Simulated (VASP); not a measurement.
Method: PBE GGA, VASP's PBE PAW potentials (set 64) (plane waves; VASP).

VASP input:

### KPOINTS
```
Automatic mesh
0
Gamma
5 5 3
0 0 0
```

POSCAR:
```
CdI2
6.99720
  0.3090379009  -0.5352693935   0.0000000000
  0.3090379009   0.5352693935   0.0000000000
  0.0000000000   0.0000000000   1.0000000000
Cd I
1 2
Cart
  0.0000000000   0.0000000000   0.0000000000
  0.3090379009   0.1784234880   0.2490000000
  0.3090379009  -0.1784234880   0.7510000000
```

INCAR:
```
PREC  =  Accurate
ISMEAR  =  0   ! Gaussian
EDIFF  =  1E-2
ENCUT  =  400
LCHARG  =  .False.
ALGO  =  Normal
LWAVE  =  .False.
GGA  =  PE   ! PBE
NELM  =  100   ! most electronic steps
LASPH  =  .True.
LMAXMIX  =  4   ! l cut-off of mixed one-centre charges
ISIF  =  2
SIGMA  =  0.05   ! width (eV)
LREAL  =  .False.   ! projection in real space or not
SYSTEM  =  CdI2
```

POTCAR, in this order: Cd I (PBE.64 set). Program: vasp_std.

Task: Estimate the energy per atom (σ→0), pressure.

Result: 
```
Property                        Value
---------------------  --------------
energy per atom (σ→0)  -1.839 eV/atom
pressure                    -1.15 GPa
```

OSZICAR:
```
...
DAV:   2     0.146874414590E+01   -0.13921E+03   -0.13716E+03   525   0.253E+02
DAV:   3    -0.576477774431E+01   -0.72335E+01   -0.72249E+01   449   0.604E+01
DAV:   4    -0.588047725831E+01   -0.11570E+00   -0.11569E+00   667   0.715E+00
DAV:   5    -0.588080152011E+01   -0.32426E-03   -0.32425E-03   397   0.383E-01    0.590E+00
DAV:   6    -0.554462515449E+01    0.33618E+00   -0.75187E-01   435   0.861E+00    0.502E+00
DAV:   7    -0.551717010414E+01    0.27455E-01   -0.22475E-01   469   0.303E+00    0.217E+00
DAV:   8    -0.551705300747E+01    0.11710E-03   -0.26793E-02   421   0.193E+00
   1 F= -.55170530E+01 E0= -.55170530E+01  d E =-.507537E-13
```

The compound is CdI2 in the 1T layered structure. The cell was not relaxed at this level. The run is one of a series of settings (EDIFF = 1E-2 against the base run), some of them coarse on purpose.
